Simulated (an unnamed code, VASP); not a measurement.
Na2Pd in VASP and in the unnamed code

Contents of INCAR:

```
PREC = Accurate
ENCUT = 600
EDIFF = 1E-6
ISMEAR = 0
SIGMA = 0.1
LREAL = F
LASPH = T
NELM = 100
ALGO = Normal
ISIF = 3
LWAVE = F
LCHARG = F
GGA = PE
IBRION = 2
NSW = 90
EDIFFG = -0.04
```

File KPOINTS:

```
Automatic mesh
0
Gamma
  6 6 2
```

Contents of POSCAR:

```
Na2Pd
1.0
    3.4573386200      0.0000000000      0.0000000000
   -1.7286693100      2.9941430700      0.0000000000
    0.0000000000      0.0000000000      8.4687154900
Na Pd
2 1
Direct
    0.3333333300      0.6666666700      0.6666666700
    0.6666666700      0.3333333300      0.3333333300
    0.0000000000      0.0000000000      0.0000000000
```

Input for the unnamed code:

```yaml
crystal:
  lattice:
    - [3.45733862, 0.0, 0.0]
    - [-1.72866931, 2.99414307, 0.0]
    - [0.0, 0.0, 8.46871549]
  atoms:
    - { symbol: Na, position: [0.33333333, 0.66666667, 0.66666667] }
    - { symbol: Na, position: [0.66666667, 0.33333333, 0.33333333] }
    - { symbol: Pd, position: [0.0, 0.0, 0.0] }
basis:
  ecutwfc: 420
kpoints:
  mp_grid: { grid: [6, 6, 2] }
hamiltonian:
  xc: pbe
scf:
  occupations: { method: gaussian, width: 0.1 }
  lower_state_search: "off"
output:
  forces: true
  stress: true
  eigenvalues: true
relax:
  adjacent_minimum: "off"
  f_tol: 0.04
  max_steps: 70
  cell: { stress_tol: 0.4 }
```

Alike in both runs: task relaxation of cell and atoms; functional PBE; k mesh 6 × 6 × 2; occupations gaussian, width 0.1 eV; no spin polarisation.

|  | VASP | unnamed code |
| --- | --- | --- |
| version | VASP 6.6.1 | unnamed code |
| potentials or method | VASP PAW PBE potentials, release 64 (Na_pv, Pd) | scalar-relativistic, plane waves, PAW |
| plane-wave cutoff (eV) | 600 | 420 |
| valence electrons in the cell | 24 | 36 |

|  | VASP | unnamed code | unnamed code less VASP |
| --- | --- | --- | --- |
| gap on the k mesh at the Fermi level, each at its own relaxed structure (eV) | none | none | - |
| relaxed volume (Å³/atom) | 22.66 | 22.84 | +0.185 |
| relaxed cell length with the largest relative difference (Å) | 7.985 | 8.073 | +0.0884 |
| energy change over the relaxation (meV/atom) | -283 | -284 | -0.8 |

A gap of «none» marks a metal or a gap that the smearing closes. The two sets of potentials don't hold the same shells in valence.

Caveats: the k mesh is coarse (spacing up to 0.37 Å⁻¹), so the values aren't converged; the volume moved by over 15 % (VASP).

Time and hardware:

- unnamed code: 11 s of wall time on 1 thread of an Arm Neoverse V1, started by `dft run input.yaml --threads 1 --pin off --max-ram 2048MiB --backend cpu --events-out ev --progress --plain --runs-dir out`.

Each run was timed once on a host shared with other jobs, which can slow it. The unnamed code's time covers its whole relaxation, of 6 steps. The unnamed code was a development build.
